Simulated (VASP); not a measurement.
Method: PBE GGA + U (Dudarev), VASP's PBE PAW potentials (set 64) (plane waves; VASP).

Input for VASP

**INCAR**
```
ALGO = Normal
EDIFF = 1E-6
ENCUT = 400
GGA = PE
ISIF = 2
ISMEAR = 1
LASPH = .True.
LCHARG = .False.
LDAU = .True.
LDAUJ = 0 0
LDAUL = -1 2
LDAUPRINT = 1
LDAUTYPE = 2
LDAUU = 0 5.0
LMAXMIX = 2
LORBIT = 10
LREAL = .False.
LWAVE = .False.
NELM = 100
PREC = Accurate
SIGMA = 0.1
SYSTEM = MoSi2
```

**KPOINTS**
```
Automatic mesh
0
Gamma
12 12 12
0 0 0
```

**POSCAR**
```
MoSi2
1
   -1.6286880000     1.5614430000     3.8075650000
    1.6286880000    -1.5614430000     3.8075650000
    1.6286880000     1.5614430000    -3.8075650000
Si Mo
2 1
Direct
  0.6650000000   0.6650000000   0.0000000000
  0.3350000000   0.3350000000   0.0000000000
 -0.0000000000   0.0110170000   0.0110170000
```

POTCAR, in this order: Si Mo_sv (PBE.64 set). Program: vasp_std.

Q: What will the output report for the number of irreducible k-points (NKPTS), number of bands (NBANDS), largest plane-wave count, number of space-group operations, FFT grid (NGX, NGY, NGZ)?

A: 
- number of irreducible k-points (NKPTS) = 280
- number of bands (NBANDS) = 15
- largest plane-wave count = 715
- number of space-group operations = 4
- FFT grid (NGX, NGY, NGZ) = 30 × 30 × 30

The compound is MoSi2 in a distorted MoSi2 type structure: the tetragonal cell is strained to an orthorhombic one and the Mo atom is moved off its site, which lowers the space group from I4/mmm to Imm2. The cell was not relaxed at this level. The run is one of a series of settings (LDAU = .TRUE., LDAUJ = 0 0, LDAUL = -1 2, LDAUTYPE = 2, LDAUU = 0 5.0, LMAXMIX = 2 against the base run), some of them coarse on purpose.
